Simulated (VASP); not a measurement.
All values below come from PBE GGA, VASP's PBE PAW potentials (set 64) (plane waves; VASP).

The input files of a VASP run:

### KPOINTS
```
Automatic mesh
0
Gamma
4 4 4
0 0 0
```

**POSCAR**
```
AlSb
1.0
  0.0000000000   3.0700000000   3.0700000000
  3.0700000000   0.0000000000   3.0700000000
  3.0700000000   3.0700000000   0.0000000000
Al Sb
1 1
Direct
  0.0000000000   0.0000000000   0.0000000000
  0.2500000000   0.2500000000   0.2500000000
```

### INCAR
```
# general
SYSTEM   =  AlSb
PREC     =  Normal
ENCUT    =  350   # plane-wave cut-off (eV)
LREAL    =  .False.
LASPH    =  .True.   # aspherical one-centre terms
NBANDS   =  64

# electronic loop
EDIFF    =  1E-8   # SCF stop (eV)
NELM     =  1   # most electronic steps
ALGO     =  Exact

# smearing
ISMEAR   =  0   # Gaussian
SIGMA    =  0.01   # width (eV)

# functional
GGA      =  PE

# output
LWAVE    =  .True.
LCHARG   =  .False.

# other
LOPTICS  =  .True.
```

POTCAR, in this order: Al_GW Sb_d_GW (PBE.64 set). Program: vasp_std. Read from the step before: WAVECAR.

The run wrote:

**OSZICAR**
```
       N       E                     dE             d eps       ncg     rms          rms(c)
DIA:   1    -0.810348590637E+01   -0.81035E+01    0.00000E+00     0   0.000E+00
   1 F= -.81034859E+01 E0= -.81034859E+01  d E =-.571775E-50
 imaginary and real dielectric function
```

File OUTCAR:
```


 plasma frequency squared (from intraband transitions) (eV^2)
  --------------------------------------------------------------------------------------
       0.000      -0.000       0.000
      -0.000       0.000      -0.000
       0.000      -0.000       0.000

 plasma frequency squared (from interband transitions, int dw w eps(2)(w)) (eV^2)
  --------------------------------------------------------------------------------------
     484.941       0.000      -0.000       0.000       0.000       0.000
      -0.000      -0.000     484.941       0.000      -0.000       0.000
       0.000      -0.000      -0.000      -0.000     484.941       0.000
```
(Selected blocks of OUTCAR.)

### OUTCAR
```
 val. band max:        3.4495794853   @ k =   0.0000   0.0000   0.0000

 cond. band min:       4.6636043586   @ k =   0.5000   0.5000   0.0000



 k-point     1 :       0.0000    0.0000    0.0000
  band No.  band energies     occupation
      1     -24.6741      2.00000
      2     -24.6741      2.00000
      3     -24.6741      2.00000
      4     -24.6531      2.00000
      5     -24.6531      2.00000
      6      -7.2737      2.00000
      7       3.4496      2.00000
      8       3.4496      2.00000
      9       3.4496      2.00000
     10       5.0374      0.00000
     11       6.5513      0.00000
     12       6.5513      0.00000
     13       6.5513      0.00000
     14       9.9787      0.00000
     15      11.2264      0.00000
     16      11.2264      0.00000
     17      12.9186      0.00000
     18      12.9186      0.00000
     19      12.9186      0.00000
     20      16.0479      0.00000
     21      23.8753      0.00000
     22      23.8753      0.00000
     23      23.8753      0.00000
     24      24.1590      0.00000
     25      24.1590      0.00000
     26      24.1590      0.00000
     27      25.7520      0.00000
     28      25.7520      0.00000
     29      26.2916      0.00000
     30      26.2916      0.00000
     31      26.2916      0.00000
     32      31.9752      0.00000
     33      32.2198      0.00000
     34      32.2198      0.00000
     35      32.2198      0.00000
     36      34.1380      0.00000
     37      35.6978      0.00000
     38      35.6978      0.00000
     39      36.3692      0.00000
     40      36.3692      0.00000
     41      36.3692      0.00000
     42      36.6260      0.00000
     43      36.6262      0.00000
     44      36.6262      0.00000
     45      39.0507      0.00000
     46      39.0507      0.00000
     47      39.0507      0.00000
     48      39.0848      0.00000
     49      39.0848      0.00000
     50      39.0848      0.00000
     51      39.3582      0.00000
     52      39.3582      0.00000
...
```

The density is held fixed in this step, so its total energy and stress have no physical meaning. Unless said otherwise, spin-orbit coupling is left out, though it shifts the bands of the heavy elements here.

The compound is AlSb in the zinc blende structure. The cell was not relaxed at this level. The k-mesh is coarse (spacing up to 0.44 per Å, 2π included), so the numbers may not be converged in it.
